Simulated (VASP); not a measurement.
VASP ran on this input.

KPOINTS:
```
Automatic mesh
0
Gamma
13 13 8
0 0 0
```

### INCAR
```
SYSTEM = Be
PREC = Accurate
ENCUT = 400
EDIFF = 1E-6
NELM = 100
ALGO = Normal
LREAL = .FALSE.
LASPH = .TRUE.
ISMEAR = 1
SIGMA = 0.1
GGA = PE
LWAVE = .FALSE.
LCHARG = .FALSE.
ISIF = 2
IBRION = 2
NSW = 0
EDIFFG = -0.01
```

### POSCAR
```
Be
1
    1.1679000000    -2.0228620000     0.0000000000
    1.1679000000     2.0228620000     0.0000000000
    0.0000000000     0.0000000000     3.6516000000
Be
2
Direct
  0.3723485341   0.7303999889   0.2500000000
  0.6666670000   0.3333330000   0.7500000000
```

POTCAR, in this order: Be (PBE.64 set). Program: vasp_std.

The run wrote:

### standard output
```
 POSCAR found type information on POSCAR Be
 POSCAR found :  1 types and       2 ions
 Reading from existing POTCAR
 Reading from existing POTCAR
 LDA part: xc-table for (Slater+PW92), standard interpolation
 POSCAR, INCAR and KPOINTS ok, starting setup
 WAVECAR not read
 entering main loop
       N       E                     dE             d eps       ncg     rms          rms(c)
DAV:   1    -0.375709664723E+01   -0.37571E+01   -0.15168E+03  5178   0.441E+02
DAV:   2    -0.748305412990E+01   -0.37260E+01   -0.35241E+01  7836   0.502E+01
DAV:   3    -0.751047222131E+01   -0.27418E-01   -0.26366E-01  6432   0.391E+00
DAV:   4    -0.751051361810E+01   -0.41397E-04   -0.41398E-04  7716   0.129E-01
DAV:   5    -0.751051365047E+01   -0.32372E-07   -0.32579E-07  6366   0.185E-03    0.113E+00
DAV:   6    -0.747472922157E+01    0.35784E-01   -0.42089E-03  6078   0.872E-01    0.691E-01
DAV:   7    -0.745938922877E+01    0.15340E-01   -0.50744E-03  6114   0.925E-01    0.235E-02
DAV:   8    -0.745937054146E+01    0.18687E-04   -0.12952E-05  7338   0.425E-02    0.796E-03
DAV:   9    -0.745937005019E+01    0.49126E-06   -0.20974E-06  6522   0.182E-02
   1 F= -.74593701E+01 E0= -.74593684E+01  d E =-.487979E-05
```

OUTCAR:
```
------------------------ aborting loop because EDIFF is reached ----------------------------------------
  FORCE on cell =-STRESS in cart. coord.  units (eV):
  Direction    XX          YY          ZZ          XY          YZ          ZX
  --------------------------------------------------------------------------------------
  Total       -0.8548834     -1.0166587     -0.9526277      0.1821802      0.0000000      0.0000000
  in kB      -79.3838905    -94.4062267    -88.4603569     16.9171259      0.0000000      0.0000000
  external PRESSURE =     -87.4168247 kB  Pullay stress =       0.0000000 kB
  volume of cell :       17.25
      direct lattice vectors                 reciprocal lattice vectors
     1.167900000 -2.022862000  0.000000000     0.428118846 -0.247174548  0.000000000
     1.167900000  2.022862000  0.000000000     0.428118846  0.247174548  0.000000000
     0.000000000  0.000000000  3.651600000     0.000000000  0.000000000  0.273852558
 POSITION                                       TOTAL-FORCE (eV/Angst)
 -----------------------------------------------------------------------------------
      1.28790      0.72429      0.91290        -0.413497     -0.193711     -0.000000
      1.16790     -0.67429      2.73870         0.413497      0.193711      0.000000
 -----------------------------------------------------------------------------------
    total drift:                                0.000000      0.000000      0.000000
  FREE ENERGIE OF THE ION-ELECTRON SYSTEM (eV)
  ---------------------------------------------------
  free  energy   TOTEN  =        -7.4593700502 eV

  energy  without entropy=       -7.4593651704  energy(sigma->0) =       -7.45936842
```
(Selected blocks of OUTCAR.)

**Question.** The run ends quietly. Is anything wrong with it?

**Answer.** The cause: NSW = 0, so the ions never move. The run ends without an error. Against the sound run, the energy per atom (σ→0) goes up by 0.014 eV/atom; the pressure rises by 0.33 GPa; the largest force rises by 0.449 eV/Å. To mend it, set NSW = 40.

The mended run (PBE GGA, plane waves, VASP's PBE PAW potentials (set 64)) converges, and its OSZICAR ends with
```
   7 F= -.74877621E+01 E0= -.74876819E+01  d E =-.466655E-04
```

The compound is Be in the hcp structure. The cell was not relaxed at this level, atoms are displaced from their ideal sites.
